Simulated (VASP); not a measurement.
Level of theory: PBE GGA, VASP's PBE PAW potentials (set 64) (plane waves; VASP).

VASP ran on this input.

### POSCAR
```
Ru(001) slab
1
    2.7221462147     0.0000000000     0.0000000000
   -1.3610731074     2.3574479312     0.0000000000
    0.0000000000     0.0000000000    32.1926423187
Ru
8
Direct
  0.6666670000   0.3333330000   0.3326131340
  0.3333330000   0.6666670000   0.2682089018
  0.6666670000   0.3333330000   0.4666515254
  0.3333330000   0.6666670000   0.3993950726
  0.6666670000   0.3333330000   0.6006049274
  0.3333330000   0.6666670000   0.5333484746
  0.6666670000   0.3333330000   0.7317910982
  0.3333330000   0.6666670000   0.6673868660
```

KPOINTS:
```
Automatic mesh
0
Gamma
12 12 1
0 0 0
```

### INCAR
```
# general
SYSTEM =Ru(001) slab
PREC   =Normal
ENCUT  =400
LREAL  =.FALSE.
LASPH  =.TRUE.

# electronic loop
EDIFF  =1E-6
NELM   =100
NELMIN =4
ALGO   =Normal
LMAXMIX=4

# smearing
ISMEAR =1
SIGMA  =0.1

# functional
GGA    =PE

# output
LWAVE  =.FALSE.
LCHARG =.FALSE.
LORBIT =11
LVHAR  =.TRUE.

# other
LDIPOL =.TRUE.
IDIPOL =3
DIPOL  =0.5 0.5 0.5
```

POTCAR, in this order: Ru_pv (PBE.64 set). Program: vasp_std. Read from the step before: WAVECAR.

Output

File OSZICAR:
```
       N       E                     dE             d eps       ncg     rms          rms(c)
DAV:   1    -0.717776909244E+02   -0.71778E+02   -0.71134E-02  3323   0.141E+00    0.991E-01
DAV:   2    -0.737893206748E+02   -0.20116E+01   -0.81646E+00  3455   0.177E+01    0.116E+01
DAV:   3    -0.717454499738E+02    0.20439E+01   -0.73869E+00  3585   0.109E+01    0.590E-01
DAV:   4    -0.717592951264E+02   -0.13845E-01   -0.17805E-01  3104   0.143E+00    0.167E-01
DAV:   5    -0.717595623487E+02   -0.26722E-03   -0.87694E-03  3187   0.557E-01    0.112E-01
DAV:   6    -0.717594573779E+02    0.10497E-03   -0.82111E-04  3290   0.188E-01    0.488E-02
DAV:   7    -0.717594521847E+02    0.51932E-05   -0.12847E-04  3404   0.825E-02    0.396E-02
DAV:   8    -0.717594458015E+02    0.63831E-05   -0.63994E-05  3220   0.603E-02    0.285E-02
DAV:   9    -0.717594500994E+02   -0.42978E-05   -0.42417E-05  3166   0.449E-02    0.176E-02
DAV:  10    -0.717594465049E+02    0.35945E-05   -0.11684E-05  2687   0.217E-02    0.643E-03
DAV:  11    -0.717594480592E+02   -0.15543E-05   -0.73852E-07  1535   0.505E-03    0.237E-03
DAV:  12    -0.717594482142E+02   -0.15502E-06   -0.20817E-07  1396   0.227E-03
   1 F= -.71759448E+02 E0= -.71757609E+02  d E =-.551783E-02
```

OUTCAR:
```
------------------------ aborting loop because EDIFF is reached ----------------------------------------
  FORCE on cell =-STRESS in cart. coord.  units (eV):
  Direction    XX          YY          ZZ          XY          YZ          ZX
  --------------------------------------------------------------------------------------
  Total       -4.0760263     -4.0760268     -1.2900658      0.0000000     -0.0000000     -0.0000000
  in kB      -31.6109376    -31.6109418    -10.0048886      0.0000000     -0.0000000     -0.0000000
  external PRESSURE =     -24.4089227 kB  Pullay stress =       0.0000000 kB
  volume of cell :      206.59
      direct lattice vectors                 reciprocal lattice vectors
     2.722146215  0.000000000  0.000000000     0.367357196  0.212093762  0.000000000
    -1.361073107  2.357447931  0.000000000     0.000000000  0.424187524  0.000000000
     0.000000000  0.000000000 32.192642319     0.000000000  0.000000000  0.031062998
 POSITION                                       TOTAL-FORCE (eV/Angst)
 -----------------------------------------------------------------------------------
      1.36107      0.78582     10.70770        -0.000000      0.000000      0.014904
     -0.00000      1.57163      8.63435        -0.000000      0.000000      0.015851
      1.36107      0.78582     15.02275        -0.000000      0.000000      0.006416
     -0.00000      1.57163     12.85758        -0.000000      0.000000      0.015398
      1.36107      0.78582     19.33506         0.000000     -0.000000     -0.015398
     -0.00000      1.57163     17.16990         0.000000      0.000000     -0.006416
      1.36107      0.78582     23.55829         0.000000      0.000000     -0.015851
     -0.00000      1.57163     21.48495         0.000000     -0.000000     -0.014904
 -----------------------------------------------------------------------------------
    total drift:                                0.000000      0.000000      0.000000
  FREE ENERGIE OF THE ION-ELECTRON SYSTEM (eV)
  ---------------------------------------------------
  free  energy   TOTEN  =       -71.7594482142 eV

  energy  without entropy=      -71.7539303804  energy(sigma->0) =      -71.75760894

 total charge

# of ion       s       p       d       tot
------------------------------------------
    1        0.404   6.316   5.933  12.653
    2        0.391   6.217   5.943  12.551
    3        0.398   6.304   5.928  12.630
    4        0.398   6.303   5.932  12.632
    5        0.398   6.303   5.932  12.632
    6        0.398   6.304   5.928  12.630
    7        0.391   6.217   5.943  12.551
    8        0.404   6.316   5.933  12.653
--------------------------------------------------
tot          3.182  50.279  47.472 100.932
```
(Selected blocks of OUTCAR.)

### OUTCAR
```
 val. band max:        4.4157917772   @ k =   0.1667   0.0833   0.0000

 cond. band min:       4.4270935638   @ k =   0.1667   0.1667   0.0000


 Fermi energy:         4.4191918148

 k-point     1 :       0.0000    0.0000    0.0000
  band No.  band energies     occupation
      1     -39.1927      2.00000
      2     -39.1464      2.00000
      3     -38.9566      2.00000
      4     -38.7027      2.00000
      5     -38.4608      2.00000
      6     -38.4235      2.00000
      7     -38.4235      2.00000
      8     -38.4233      2.00000
      9     -38.4233      2.00000
     10     -38.2790      2.00000
     11     -38.2790      2.00000
     12     -38.2532      2.00000
     13     -38.2407      2.00000
     14     -38.2407      2.00000
     15     -38.1958      2.00000
     16     -38.1958      2.00000
     17     -38.1518      2.00000
     18     -38.1518      2.00000
     19     -38.1502      2.00000
     20     -38.1107      2.00000
     21     -37.9275      2.00000
     22     -37.9275      2.00000
     23     -37.9274      2.00000
     24     -37.9274      2.00000
     25      -3.3559      2.00000
     26      -2.9756      2.00000
     27      -2.3356      2.00000
     28      -1.7308      2.00000
     29      -1.5860      2.00000
     30      -1.5608      2.00000
     31      -1.2793      2.00000
     32      -1.2269      2.00000
     33       1.5736      2.00000
     34       1.5736      2.00000
     35       1.5893      2.00000
     36       1.5893      2.00000
     37       1.6658      2.00000
     38       1.7078      2.00000
     39       1.7079      2.00000
     40       1.7428      2.00000
     41       1.7428      2.00000
     42       1.7601      2.00000
     43       1.9533      2.00000
     44       1.9534      2.00000
     45       1.9616      2.00000
     46       2.0445      2.00000
     47       2.1978      2.00000
     48       2.1978      2.00000
     49       2.3346      2.00000
     50       2.3974      2.00000
     51       2.3974      2.00000
...
```

The cell is a thin slab with vacuum, built from Ru (hcp): (001) face.
